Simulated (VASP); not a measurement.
Input:

```
Cd
1.0
    1.54841    -2.62206     0.00000
    1.44472     2.56220     0.00000
    0.00000     0.00000     5.85101
Cd
2
Cartesian
  1.47928   0.83411   1.46275
  1.51385  -0.89398   4.38825
```

Method: PBE GGA, VASP's PBE PAW potentials (set 64) (plane waves; VASP 6.6.1). Settings: 480 eV cut-off, 14×14×6 Γ-centred mesh, first-order Methfessel-Paxton smearing of 0.10 eV, potentials Cd.

### Question
Give the stress tensor in GPa (positive for a compressed cell).

### Answer

```
1.27  0.45  0.00
0.45  1.36  0.00
0.00  0.00  0.96
```
The pressure is its mean diagonal, 1.19 GPa.

The compound is Cd in the hcp structure. This cell was strained or had an atom moved on purpose.
